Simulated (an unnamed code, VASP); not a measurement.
# Cross-check of AlN between VASP and the unnamed code

One calculation is typed for both programs; each brings its own data sets. How far apart do they land? The cell is generated by rule, not measured, and may not be a known phase. The structure shown is the end of the unnamed-code relaxation below.

Calculated with the unnamed code; plane waves, with VASP 6.6.1 beside it; PBE.

The structure was built from a prototype and need not be the compound's stable phase.

## (1) Set-up

It takes space group I4/mmm (No. 139, tetragonal). The conventional cell has a = 3.005 Å, b = 3.005 Å, c = 3.946 Å, α = 90.00°, β = 90.00°, γ = 90.00°. Nearest to N lie 6 Al at 1.97 to 2.12 Å. Nearest to Al lie 6 N at 1.97 to 2.12 Å. Farther neighbours and most contacts between anions are not listed.

Coordinates:

```cif
data_structure
_symmetry_space_group_name_H-M 'P 1'
_symmetry_Int_Tables_number 1
_cell_length_a 3.0050
_cell_length_b 3.0050
_cell_length_c 3.9461
_cell_angle_alpha 90.000
_cell_angle_beta 90.000
_cell_angle_gamma 90.000
_cell_volume 35.63
loop_
_atom_site_label
_atom_site_type_symbol
_atom_site_fract_x
_atom_site_fract_y
_atom_site_fract_z
_atom_site_occupancy
N1 N 0.00000 0.00000 0.00000 1
N2 N 0.50000 0.50000 0.50000 1
Al3 Al 0.50000 0.50000 0.00000 1
Al4 Al 0.00000 0.00000 0.50000 1
```

## (2) the unnamed code: relaxation, PBE

The unnamed code runs on its default PAW (the set named soft_2) files.

This run makes the geometry at which the two programs are then compared.

The input, input.yaml:

```yaml
crystal:
  lattice:
    - [3.005, 0.0, 0.0]
    - [0.0, 3.005, 0.0]
    - [0.0, 0.0, 3.9442017715]
  atoms:
    - { symbol: "N", position: [0.0, 0.0, 0.0] }
    - { symbol: Al, position: [0.5, 0.5, 0.0] }
    - { symbol: "N", position: [0.5, 0.5, 0.5] }
    - { symbol: Al, position: [0.0, 0.0, 0.5] }
kpoints:
  mp_grid: { grid: [8, 8, 6] }
scf:
  occupations: { method: fixed }
  max_iter: 120
hamiltonian:
  xc: pbe
output: {}
relax:
  f_tol: 0.01
  max_steps: 40
  cell: { fix: [a, b, angles] }
```

Started as:

```console
dft run input.yaml --threads 4 --pin off --max-ram 16384MiB --backend cpu --events-out ev --progress --plain --runs-dir out
```

Numbers of over 12 decimals in the logs are rounded to 6 here.

Output:

```text
Engine: dft, aarch64-unknown-linux-gnu
Pseudopotentials: kind: paw
Pseudopotential: N, paw, valence charge 5, recommended cutoff 420 eV (normal), N.paw
Pseudopotential: Al, paw, valence charge 3, recommended cutoff 420 eV (normal), Al.paw
Functional definition: PBE
  parameter kappa = 0.804
  parameter beta = 0.066725
  exchange = pbe_x(kappa = kappa, mu = beta*pi^2/3)
  correlation = pbe_c(beta = beta)
Crystal: 4 atoms, lattice volume = 35.616 Å³
Basis set: ecut = 420 eV, 669 PW (Γ), exchange–correlation on 48×48×54 points (8 copies of the dense FFT grid, shifted against one another)
Bands: 12, of which v1, the nominal top of the filled ones, is band 8 counted from 1 (7 counted from 0)
Symmetry: 32 space group operations
Space group: I4/mmm (ITA 139), of the structure as read, at distance tolerance 3.3e-5 Å
k-points: 60 of 384
Non-local potential: N, projectors of the file, l = 0: 2, l = 1: 2, l = 2: 1
Non-local potential: Al, projectors of the file, l = 0: 2, l = 1: 2, l = 2: 1
PAW form: soft (Blöchl's): semilocal exchange-correlation on the pseudo side does not see the compensation charge
PAW one-centre angular grid: N, 110 points (default); XC on 64 Gauss nodes
PAW one-centre angular grid: Al, 110 points (default); XC on 64 Gauss nodes
Initial density: superposition of atomic densities (neutral atoms: chi_scale 0, normalization atom), corrected by the library's trained network
Initial wavefunctions: pseudopotential atomic-orbital guess
Functional: x = pbe(κ = 0.804, μ = 0.219515), c = pbe(β = 0.066725)
SCF iter   1: F=—  HF=-1847.676935 eV  |F-HF|=—  |Δ(HF+E_count)|=         —  Δρ=1.27e-3  dr2=1.34e-4  ethr=1.77e-3  ⟨swp⟩=5.1  Hψ=3887  notcnv=0  defer=75
preconditioner: auto → none  [insulator: Δε(μ)=3.455 eV  Ē_g=13.831 eV  n_scr=6 (ndim 8)  ℏωp=24.9 eV  f_vac=0.000  ε∞_Penn≈4.2]
SCF iter   2: F=—  HF=-1847.677225 eV  |F-HF|=—  |Δ(HF+E_count)|=   2.90e-4  Δρ=6.36e-4  dr2=3.54e-5  ethr=8.38e-7  ⟨swp⟩=2.1  Hψ=1757  notcnv=0  defer=99
SCF iter   3: F=—  HF=-1847.677314 eV  |F-HF|=—  |Δ(HF+E_count)|=   8.96e-5  Δρ=2.40e-4  dr2=1.99e-5  ethr=2.22e-7  ⟨swp⟩=2.0  Hψ=1081  notcnv=0  defer=49
iter 4 did not close the SCF: its close was put off for the readings that it lacked (scf_convergence_deferred on its scf_iter line)
SCF iter   4: F=-1847.677309 eV  HF=-1847.677308 eV  |F-HF|=5.19e-8  |Δ(HF+E_count)|=   5.75e-6  Δρ=2.21e-5  dr2=8.63e-8  ethr=1.24e-7  ⟨swp⟩=2.1  Hψ=1097  notcnv=0  defer=45
iter 5 did not close the SCF: its close was put off for the readings that it lacked (scf_convergence_deferred on its scf_iter line)
SCF iter   5: F=-1847.677309 eV  HF=-1847.677309 eV  |F-HF|=3.40e-9  |Δ(HF+E_count)|=   4.57e-8  Δρ=6.85e-6  dr2=8.29e-9  ethr=5.40e-10  ⟨swp⟩=2.7  Hψ=1205  notcnv=0  defer=46
SCF iter   6: F=-1847.677309 eV  HF=-1847.677309 eV  |F-HF|=4.80e-11  |Δ(HF+E_count)|=   4.19e-9  Δρ=7.08e-7  dr2=1.04e-10  ethr=5.18e-11  ⟨swp⟩=1.0  Hψ=2215  notcnv=0
SCF 1 converged in 6 iterations: F = -1847.677309 eV  dr2 = 1.04e-10
  greatest PAW one-centre occupation: 0.784 electrons in one spin orbital (limit 2), on the N atom at site 2 (counted from 0), in its partial waves of l = 0
relax step   1: F+E_penalty+E_count = -1847.67730852 eV  Δ(F+E_penalty+E_count) = +0.000e0 eV  max|allowed force component| = 2.330e-29 eV/Å  Δτ_max = 0.0000 Å  P = -9.995 GPa  Ω = 35.616 Å³  fix = [a, b, alpha, beta, gamma]  reactions: a -15.114, b -15.114 GPa  (6 SCF iters, dr2 threshold 1.00e-7 eV, accepted)
[...]
relax step   2: F+E_penalty+E_count = -1847.67729774 eV  Δ(F+E_penalty+E_count) = +1.077e-5 eV  max|allowed force component| = 1.006e-29 eV/Å  Δτ_max = 0.0000 Å  P = -10.035 GPa  Ω = 35.621 Å³  energy of the carried Pulay correction = -1.730e-5 eV  fix = [a, b, alpha, beta, gamma]  reactions: a -15.138, b -15.138 GPa  (2 SCF iters, dr2 threshold 1.48e-7 eV, accepted)
[...]
relax step   3: F+E_penalty+E_count = -1847.67726435 eV  Δ(F+E_penalty+E_count) = +3.340e-5 eV  max|allowed force component| = 1.183e-30 eV/Å  Δτ_max = 0.0000 Å  P = -10.124 GPa  Ω = 35.633 Å³  energy of the carried Pulay correction = -5.683e-5 eV  fix = [a, b, alpha, beta, gamma]  reactions: a -15.187, b -15.187 GPa  (3 SCF iters, dr2 threshold 7.16e-8 eV, accepted)
[...]
relax step   4: F+E_penalty+E_count = -1847.67733445 eV  Δ(F+E_penalty+E_count) = -7.010e-5 eV  max|allowed force component| = 1.874e-30 eV/Å  Δτ_max = 0.0000 Å  P = -10.122 GPa  Ω = 35.633 Å³  fix = [a, b, alpha, beta, gamma]  reactions: a -15.185, b -15.185 GPa  stress off target by 5.29e-3 GPa on what of the cell is left free  SCF on the basis re-selected at this cell (its energy is not comparable with the rows above)  (4 SCF iters)
basis re-selected at this cell: Δ(F+E_penalty+E_count) = -7.010e-5 eV, ΔP = +0.002 GPa vs the last step (what re-selecting the basis moved, of the pressure what is left beyond the Pulay correction that the steps carried, after the strain that the cell walked since its last selection, with what the two solves' SCF thresholds leave and, on support functions, any second-order correction that the steps lacked; it is no m [...]
SCF converged after 4 iterations
Free energy (F): -1847.677334 eV
Harris-Foulkes:  -1847.677334 eV  (|F-HF|=1.00e-11)
Internal energy: -1847.677334 eV  (E = F + TS)
E sigma→0 (E₀):  -1847.677334 eV
Fermi energy:    10.363163 eV
--- Per-component energies (eV) ---
  E_band       = 65.117393
  E_kinetic    = 319.203333
  E_local      = -355.480136  (includes V_loc(G=0)·N_el)
  E_nonlocal   = 107.669156
  E_hartree    = 128.017996
  E_xc         = -204.396175
  E_vxc        = -217.228490  (∫ρ·V_xc dr)
  E_paw        = -1188.832767  (= ΣΔE_a)
  E_vpaw       = -45.082762  (= ΣTr[D̂ρ^β])
  E_aug_tail   = 0.000194  (compensation charges beyond the density's cutoff)
  E_ewald      = -653.858936
  E_smearing   = -0.000000  (= −TS)
  E_closure    = -0.000000  (closes the sum)
  Σ components = -1847.677334   (vs F -1847.677334, Δ=0.00e0)
--- Forces (eV/Å), atoms counted from 1 ---
  atom   1  N      0.00000000     0.00000000    -0.00000000
  atom   2  Al     0.00000000    -0.00000000     0.00000000
  atom   3  N      0.00000000     0.00000000    -0.00000000
  atom   4  Al    -0.00000000     0.00000000     0.00000000
  max |Σ_I F_I| component: 5.13e-30 eV/Å
--- Stress (GPa, compression-positive) ---
      -15.185494      -0.000000      -0.000000
       -0.000000     -15.185494       0.000000
       -0.000000       0.000000       0.005286
  P = ⅓ Tr σ = -10.1219 GPa (-101.219 kbar)
--- Relaxed structure (3 steps of the walk, 3 accepted, 1 SCFs on fresh bases) ---
  F+E_penalty+E_count = -1847.67733445 eV   max|allowed force component| = 1.874e-30 eV/Å   (the final SCF, on the basis selected at the relaxed cell)
  cell:  # Å, volume = 35.6330 Å³
    - [3.005, 0, 0]
    - [0, 3.005, 0]
    - [0, 0, 3.946056]
  atoms:
    - { symbol: N, position: [0, 0, 0] }
    - { symbol: Al, position: [0.5, 0.5, 0] }
    - { symbol: N, position: [0.5, 0.5, 0.500000] }
    - { symbol: Al, position: [0, 0, 0.500000] }
```

It took 1.5 s on 4 threads of Arm Neoverse V1, shared host; peak memory 0.31 GiB.

In the SCF lines HF is the Harris–Foulkes energy and dr2 the Hartree energy of the density residual, in eV; the loop may stop once dr2 is under the threshold and the program's other checks hold. Hψ counts applications of the Hamiltonian.

## (3) VASP: single point, PBE

The same cell, functional and mesh now go to VASP, with its own data sets.

Lines of VASP's logs that name or quote its potential files are left out.

The input, INCAR:

```
SYSTEM = AlN
PREC = Accurate
ENCUT = 600
EDIFF = 1E-06
NELM = 120
ISMEAR = 0
SIGMA = 0.01
LREAL = .FALSE.
ALGO = Normal
GGA = PE
NBANDS = 14
LORBIT = 11
LWAVE = .FALSE.
LCHARG = .FALSE.
ISIF = 2
LASPH = .TRUE.
GGA_COMPAT = .FALSE.
EFERMI = MIDGAP
```

The input, POSCAR:

```
AlN
1.0
    3.0050000000      0.0000000000      0.0000000000
    0.0000000000      3.0050000000      0.0000000000
    0.0000000000      0.0000000000      3.9460557924
N Al
2 2
Direct
    0.0000000000      0.0000000000      0.0000000000
    0.5000000000      0.5000000000      0.5000000000
    0.5000000000      0.5000000000      0.0000000000
    0.0000000000      0.0000000000      0.5000000000
```

The input, KPOINTS:

```
Automatic mesh
0
Gamma
8 8 6
0 0 0
```

PAW data sets: N and Al (PBE family, release 64).

Started as:

```console
mpirun -np 1 vasp_std
```

Output:

```text
[banner, memory and clock lines left out]
running    1 mpi-ranks, on    1 nodes
 distrk:  each k-point on    1 cores,    1 groups
 distr:  one band on    1 cores,    1 groups

 POSCAR found type information on POSCAR N Al
 POSCAR found :  2 types and       4 ions
 LDA part: xc-table for (Slater+PW92), standard interpolation
 POSCAR, INCAR and KPOINTS ok, starting setup
 FFT: planning ... GRIDC
 FFT: planning ... GRID_SOFT
 FFT: planning ... GRID
 WAVECAR not read
 entering main loop
       N       E                     dE             d eps       ncg     rms          rms(c)
DAV:   1     0.432635119070E+02    0.43264E+02   -0.80784E+03  1680   0.118E+03
DAV:   2    -0.290090323023E+02   -0.72273E+02   -0.64999E+02  2414   0.214E+02
DAV:   3    -0.323794617513E+02   -0.33704E+01   -0.33470E+01  2316   0.464E+01
DAV:   4    -0.324006018888E+02   -0.21140E-01   -0.21136E-01  1842   0.420E+00
DAV:   5    -0.324008106807E+02   -0.20879E-03   -0.20878E-03  2220   0.441E-01    0.105E+01
DAV:   6    -0.289402024886E+02    0.34606E+01   -0.89331E+00  2106   0.240E+01    0.351E+00
DAV:   7    -0.289547990172E+02   -0.14597E-01   -0.69946E-01  1992   0.623E+00    0.254E+00
DAV:   8    -0.289432587466E+02    0.11540E-01   -0.64946E-02  1908   0.256E+00    0.601E-01
DAV:   9    -0.289379034223E+02    0.53553E-02   -0.13570E-02  2202   0.956E-01    0.239E-01
DAV:  10    -0.289381874067E+02   -0.28398E-03   -0.23426E-03  2126   0.369E-01    0.149E-01
DAV:  11    -0.289380436302E+02    0.14378E-03   -0.38786E-04  2112   0.159E-01    0.292E-02
DAV:  12    -0.289380442082E+02   -0.57803E-06   -0.13862E-05  2052   0.327E-02    0.655E-03
DAV:  13    -0.289380437779E+02    0.43027E-06   -0.33716E-06  2038   0.149E-02
   1 F= -.28938044E+02 E0= -.28938044E+02  d E =0.000000E+00
```

Hardware: 1 MPI rank of Intel Xeon Platinum 8488C (Sapphire Rapids), shared host.

Parts of OUTCAR (step 3):

```text
ion  position               nearest neighbor table
   1  0.000  0.000  0.000-   4 1.97   4 1.97   3 2.12   3 2.12   3 2.12   3 2.12
   2  0.500  0.500  0.500-   3 1.97   3 1.97   4 2.12   4 2.12   4 2.12   4 2.12
   3  0.500  0.500  0.000-   2 1.97   2 1.97   1 2.12   1 2.12   1 2.12   1 2.12   4 2.90   4 2.90
                             4 2.90   4 2.90   4 2.90   4 2.90   4 2.90   4 2.90
   4  0.000  0.000  0.500-   1 1.97   1 1.97   2 2.12   2 2.12   2 2.12   2 2.12   3 2.90   3 2.90
                             3 2.90   3 2.90   3 2.90   3 2.90   3 2.90   3 2.90

  LATTYP: Found a simple tetragonal cell.
 ALAT       =     3.0050000000
 C/A-ratio  =     1.3131633253

 Subroutine GETGRP returns: Found 16 space group operations
 (whereof 16 operations were pure point group operations)

The static configuration has the point symmetry D_4h.

 Found     60 irreducible k-points:

   k-points           NKPTS =     60   k-points in BZ     NKDIM =     60   number of bands    NBANDS=     14

   dimension x,y,z NGX =    24 NGY =   24 NGZ =   32
   dimension x,y,z NGXF=    48 NGYF=   48 NGZF=   64

   ENCUT  =  600.0 eV  44.10 Ry    6.64 a.u.   6.00  6.00  7.88*2*pi/ulx,y,z

   NELECT =      16.0000    total number of electrons

 k-points in reciprocal lattice and weights: Automatic mesh
   0.00000000  0.00000000  0.00000000       0.003
   0.12500000  0.00000000  0.00000000       0.010
   0.25000000  0.00000000  0.00000000       0.010
   0.37500000  0.00000000  0.00000000       0.010
   0.50000000  0.00000000  0.00000000       0.005
   0.12500000  0.12500000  0.00000000       0.010
   0.25000000  0.12500000  0.00000000       0.021
   0.37500000  0.12500000  0.00000000       0.021
   0.50000000  0.12500000  0.00000000       0.010
[...]
0.50000000  0.37500000  0.50000000       0.010
   0.50000000  0.50000000  0.50000000       0.003

 average (electrostatic) potential at core
       1 -57.9343       2 -57.9343       3 -70.3545       4 -70.3545

 E-fermi :  10.9051

 k-point     1 :       0.0000    0.0000    0.0000
  band No.  band energies     occupation
    ...
      4       6.0647      2.00000
      5       6.0647      2.00000
      6       8.5999      2.00000
      7       9.1905      2.00000
      8       9.1905      2.00000
      9      12.6198      0.00000
     10      13.5831      0.00000
     11      13.9862      0.00000
     12      20.6886      0.00000
     13      20.6886      0.00000
    ...

 k-point     2 :       0.1250    0.0000    0.0000
  band No.  band energies     occupation
    ...
      4       5.2470      2.00000
      5       6.1981      2.00000
      6       8.2645      2.00000
      7       8.3285      2.00000
      8       9.1232      2.00000
      9      13.1351      0.00000
     10      14.3453      0.00000
     11      14.9821      0.00000
     12      19.9199      0.00000
     13      20.9423      0.00000
    ...

 k-point     3 :       0.2500    0.0000    0.0000
  band No.  band energies     occupation
    ...
      4       3.9589      2.00000
      5       6.5494      2.00000
      6       6.5817      2.00000
      7       7.5395      2.00000
      8       8.8917      2.00000
      9      13.9727      0.00000
     10      15.6379      0.00000
     11      17.3364      0.00000
     12      19.0501      0.00000
     13      20.6789      0.00000
    ...

  Total       -3.4520514     -3.4520514     -0.0924715      0.0000000     -0.0000000      0.0000000
  in kB     -155.2157070   -155.2157070     -4.1578253      0.0000000     -0.0000000      0.0000000
  external PRESSURE =    -104.8630798 kB  Pullay stress =       0.0000000 kB

  energy-cutoff  :      600.00
  volume of cell :       35.63
      direct lattice vectors                 reciprocal lattice vectors
     3.005000000  0.000000000  0.000000000     0.332778702  0.000000000  0.000000000
     0.000000000  3.005000000  0.000000000     0.000000000  0.332778702  0.000000000
     0.000000000  0.000000000  3.946055792     0.000000000  0.000000000  0.253417603

 POSITION                                       TOTAL-FORCE (eV/Angst)
 -----------------------------------------------------------------------------------
      0.00000      0.00000      0.00000        -0.000000     -0.000000     -0.000000
      1.50250      1.50250      1.97303        -0.000000     -0.000000      0.000000
      1.50250      1.50250      0.00000         0.000000      0.000000     -0.000000
      0.00000      0.00000      1.97303        -0.000000     -0.000000     -0.000000
 -----------------------------------------------------------------------------------
    total drift:                                0.000000      0.000000     -0.000000

  FREE ENERGIE OF THE ION-ELECTRON SYSTEM (eV)
  ---------------------------------------------------
  free  energy   TOTEN  =       -28.9380437779 eV

  energy  without entropy=      -28.9380437779  energy(sigma->0) =      -28.93804378

 total charge
# of ion       s       p       d       tot
------------------------------------------
    1        1.217   2.589   0.000   3.805
    2        1.217   2.589   0.000   3.805
    3        0.312   0.373   0.000   0.685
    4        0.312   0.373   0.000   0.685
--------------------------------------------------
tot          3.058   5.924   0.000   8.982

[... 3 further parts left out ...]
```

The run ends at a pressure of -10.49 GPa.

## (4) Differences

Known differences besides the potentials themselves: fixed occupations in the unnamed code, narrow Gaussian smearing in VASP; the cutoff is 420 eV in the unnamed code and 600 eV in VASP; the unnamed code's pressure holds a Pulay correction, VASP's none. Total energies have different zeros and are not compared.

Both answers:

```tsv
quantity	unnamed code	VASP	difference
pressure (GPa)	-10.12	-10.49	+0.36
gap on the k mesh (eV)	3.451	3.429	+0.022
```

A gap on the mesh is an upper bound, since the band edges may lie between its points.

## (5) Outcome

| Quantity | Value |
| --- | --- |
| difference in gap on the k mesh (single point, PBE) | 0.022 eV |

The difference in gap on the k mesh is 0.022 eV (single point, PBE), within the 0.08 eV picked in this series as the mark of a large difference. Such differences can come from data sets, numerical settings and the points named under the comparisons, not from the functional's error against experiment.

[Lines on the potential files, build, host, timing and source positions are cut from VASP's logs without a mark.]

[Logs are printed without paths, hosts, clocks, repeated set-up lines and the standing remarks that a program may print on its own settings, such as how far it seeks lower states.]

[Hosts, paths, dates, database ids (printed as entryN), source tags and the programs' standing remarks are cut or masked in the printed files.]

[VASP runs that did not converge can be left out without a line of their own.]
